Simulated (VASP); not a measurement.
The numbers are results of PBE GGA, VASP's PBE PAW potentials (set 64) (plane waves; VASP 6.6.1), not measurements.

The input files of a VASP run:

**POSCAR**
```
Ag
1
    0.0000000000     2.0450000000     2.0450000000
    2.0450000000     0.0000000000     2.0450000000
    2.0450000000     2.0450000000     0.0000000000
Ag
1
Direct
  0.0000000000   0.0000000000   0.0000000000
```

**INCAR**
```
# general
SYSTEM =Ag
PREC   =Accurate
ENCUT  =800   # plane-wave cut-off (eV)
LREAL  =.False.   # projection in real space or not
LASPH  =.True.

# electronic loop
EDIFF  =1E-6
NELM   =100   # most electronic steps
ALGO   =Normal   # blocked Davidson
LMAXMIX=4

# smearing
ISMEAR =1   # Methfessel-Paxton
SIGMA  =0.1   # width (eV)

# functional
GGA    =PE   # PBE

# ions
ISIF   =2   # forces and stress, cell fixed

# output
LWAVE  =.False.
LCHARG =.False.
```

### KPOINTS
```
Automatic mesh
0
G
  14 14 14
```

POTCAR, in this order: Ag (PBE.64 set). Program: vasp_std.

What VASP printed:

File OUTCAR:
```
 ion  position               nearest neighbor table
   1  0.000  0.000  0.000-
  LATTYP: Found a face centered cubic cell.
 ALAT       =     4.0900000000
 Subroutine PRICEL returns:
 Original cell was already a primitive cell.
 Subroutine GETGRP returns: Found 48 space group operations
The static configuration has the point symmetry O_h .
The dynamic configuration has the point symmetry O_h .
 Subroutine INISYM returns: Found 48 space group operations
 Subroutine IBZKPT returns following result:
 Found    104 irreducible k-points:

 Following reciprocal coordinates:
            Coordinates               Weight
  0.000000  0.000000  0.000000      1.000000
  0.071429  0.000000  0.000000      8.000000
  0.142857  0.000000  0.000000      8.000000
  0.214286  0.000000  0.000000      8.000000
  0.285714  0.000000  0.000000      8.000000
  0.357143  0.000000  0.000000      8.000000
  0.428571  0.000000  0.000000      8.000000
  0.500000  0.000000  0.000000      4.000000
  0.071429  0.071429  0.000000      6.000000
  0.142857  0.071429  0.000000     24.000000
  0.214286  0.071429  0.000000     24.000000
  0.285714  0.071429  0.000000     24.000000
  0.357143  0.071429  0.000000     24.000000
  0.428571  0.071429  0.000000     24.000000
  0.500000  0.071429  0.000000     24.000000
 -0.428571  0.071429  0.000000     24.000000
 -0.357143  0.071429  0.000000     24.000000
 -0.285714  0.071429  0.000000     24.000000
 -0.214286  0.071429  0.000000     24.000000
 -0.142857  0.071429  0.000000     24.000000
 -0.071429  0.071429  0.000000     12.000000
  0.142857  0.142857  0.000000      6.000000
  0.214286  0.142857  0.000000     24.000000
  0.285714  0.142857  0.000000     24.000000
  0.357143  0.142857  0.000000     24.000000
  0.428571  0.142857  0.000000     24.000000
  0.500000  0.142857  0.000000     24.000000
 -0.428571  0.142857  0.000000     24.000000
 -0.357143  0.142857  0.000000     24.000000
 -0.285714  0.142857  0.000000     24.000000
 -0.214286  0.142857  0.000000     24.000000
 -0.142857  0.142857  0.000000     12.000000
  0.214286  0.214286  0.000000      6.000000
  0.285714  0.214286  0.000000     24.000000
  0.357143  0.214286  0.000000     24.000000
  0.428571  0.214286  0.000000     24.000000
  0.500000  0.214286  0.000000     24.000000
 -0.428571  0.214286  0.000000     24.000000
 -0.357143  0.214286  0.000000     24.000000
 -0.285714  0.214286  0.000000     24.000000
   k-points           NKPTS =    104   k-points in BZ     NKDIM =    104   number of bands    NBANDS=      9
   number of dos      NEDOS =    301   number of ions     NIONS =      1
   total plane-waves  NPLWV =  21952
   dimension x,y,z NGX =    28 NGY =   28 NGZ =   28
   dimension x,y,z NGXF=    56 NGYF=   56 NGZF=   56
   ions per type =               1
   PREC   = accura    normal or accurate (medium, high low for compatibility)
   ISTART =      0    job   : 0-new  1-cont  2-samecut
   ICHARG =      2    charge: 1-file 2-atom 10-const
   ISPIN  =      1    spin polarized calculation?
   LNONCOLLINEAR =      F non collinear calculations
   LSORBIT =      F    spin-orbit coupling
   INIWAV =      1    electr: 0-lowe 1-rand  2-diag
   ENCUT  =  800.0 eV  58.80 Ry    7.67 a.u.   6.67  6.67  6.67*2*pi/ulx,y,z
   NELM   =    100;   NELMIN=  2; NELMDL= -5     # of ELM steps
   EDIFF  = 0.1E-05   stopping-criterion for ELM
   LREAL  =      F    real-space projection
   NLSPLINE    = F    spline interpolate recip. space projectors
   LMAXMIX     =    4 max onsite mixed and CHGCAR
   VOSKOWN=      0    Vosko Wilk Nusair interpolation
...
```

File OSZICAR:
```
       N       E                     dE             d eps       ncg     rms          rms(c)
DAV:   1     0.590588599493E+02    0.59059E+02   -0.74501E+03  1872   0.158E+03
DAV:   2    -0.246692929381E+01   -0.61526E+02   -0.59089E+02  1903   0.248E+02
DAV:   3    -0.296197341805E+01   -0.49504E+00   -0.49485E+00  2198   0.274E+01
DAV:   4    -0.296325992302E+01   -0.12865E-02   -0.12865E-02  2098   0.122E+00
DAV:   5    -0.296326896327E+01   -0.90403E-05   -0.90394E-05  2150   0.941E-02    0.519E+00
DAV:   6    -0.271907319035E+01    0.24420E+00   -0.11423E+00  1906   0.117E+01    0.335E+00
DAV:   7    -0.271064376092E+01    0.84294E-02   -0.12339E-02  2012   0.124E+00    0.188E+00
DAV:   8    -0.270775911409E+01    0.28846E-02   -0.70851E-04  1945   0.286E-01    0.821E-02
DAV:   9    -0.270776540916E+01   -0.62951E-05   -0.63216E-06  2184   0.254E-02    0.145E-02
DAV:  10    -0.270777273158E+01   -0.73224E-05   -0.41169E-06  2023   0.270E-02    0.692E-03
DAV:  11    -0.270777225345E+01    0.47813E-06   -0.63773E-08   983   0.278E-03
   1 F= -.27077723E+01 E0= -.27076751E+01  d E =-.291505E-03
```

### OUTCAR
```
------------------------ aborting loop because EDIFF is reached ----------------------------------------
  FORCE on cell =-STRESS in cart. coord.  units (eV):
  Direction    XX          YY          ZZ          XY          YZ          ZX
  --------------------------------------------------------------------------------------
  Total        0.4393736      0.4393736      0.4393736     -0.0000000     -0.0000000      0.0000000
  in kB       41.1561347     41.1561347     41.1561347     -0.0000000     -0.0000000      0.0000000
  external PRESSURE =      41.1561347 kB  Pullay stress =       0.0000000 kB
  volume of cell :       17.10
      direct lattice vectors                 reciprocal lattice vectors
     0.000000000  2.045000000  2.045000000    -0.244498778  0.244498778  0.244498778
     2.045000000  0.000000000  2.045000000     0.244498778 -0.244498778  0.244498778
     2.045000000  2.045000000  0.000000000     0.244498778  0.244498778 -0.244498778
 POSITION                                       TOTAL-FORCE (eV/Angst)
 -----------------------------------------------------------------------------------
      0.00000      0.00000      0.00000         0.000000      0.000000      0.000000
 -----------------------------------------------------------------------------------
    total drift:                               -0.000000     -0.000000     -0.000000
  FREE ENERGIE OF THE ION-ELECTRON SYSTEM (eV)
  ---------------------------------------------------
  free  energy   TOTEN  =        -2.7077722534 eV

  energy  without entropy=       -2.7074807487  energy(sigma->0) =       -2.70767509
```
(Selected blocks of OUTCAR.)

**OUTCAR**
```
 val. band max:        8.2890629674   @ k =   0.5000   0.0714   0.0000

 cond. band min:       8.3726800034   @ k =   0.5000   0.2143   0.0714


 Fermi energy:         8.3305693926

 k-point     1 :       0.0000    0.0000    0.0000
  band No.  band energies     occupation
      1       0.6408      2.00000
      2       3.5877      2.00000
      3       3.5877      2.00000
      4       3.5877      2.00000
      5       4.6158      2.00000
      6       4.6158      2.00000
      7      24.4028      0.00000
      8      27.9630      0.00000
      9      27.9630      0.00000

 k-point     2 :       0.0714    0.0000    0.0000
  band No.  band energies     occupation
      1       0.7994      2.00000
      2       3.5519      2.00000
      3       3.6311      2.00000
      4       3.6311      2.00000
      5       4.5995      2.00000
      6       4.5995      2.00000
      7      24.4168      0.00000
      8      26.6993      0.00000
      9      28.0262      0.00000

 k-point     3 :       0.1429    0.0000    0.0000
  band No.  band energies     occupation
      1       1.2430      2.00000
      2       3.4888      2.00000
      3       3.7311      2.00000
      4       3.7311      2.00000
      5       4.5810      2.00000
      6       4.5810      2.00000
      7      23.4426      0.00000
      8      25.3721      0.00000
      9      28.1520      0.00000

 k-point     4 :       0.2143    0.0000    0.0000
  band No.  band energies     occupation
      1       1.8093      2.00000
      2       3.5889      2.00000
      3       3.7948      2.00000
      4       3.7948      2.00000
      5       4.6499      2.00000
      6       4.6499      2.00000
      7      20.8831      0.00000
      8      25.1686      0.00000
      9      28.1401      0.00000

 k-point     5 :       0.2857    0.0000    0.0000
  band No.  band energies     occupation
      1       2.1127      2.00000
      2       3.7563      2.00000
      3       3.7563      2.00000
...
```

The crystal is Ag in the fcc structure, a metal: the printed "val. band max" and "cond. band min" are only the levels of the finite k-mesh on either side of the Fermi energy, not the edges of a gap. The cell was not relaxed at this level. The run is one of a series of settings (ENCUT = 800 against the base run), some of them coarse on purpose.
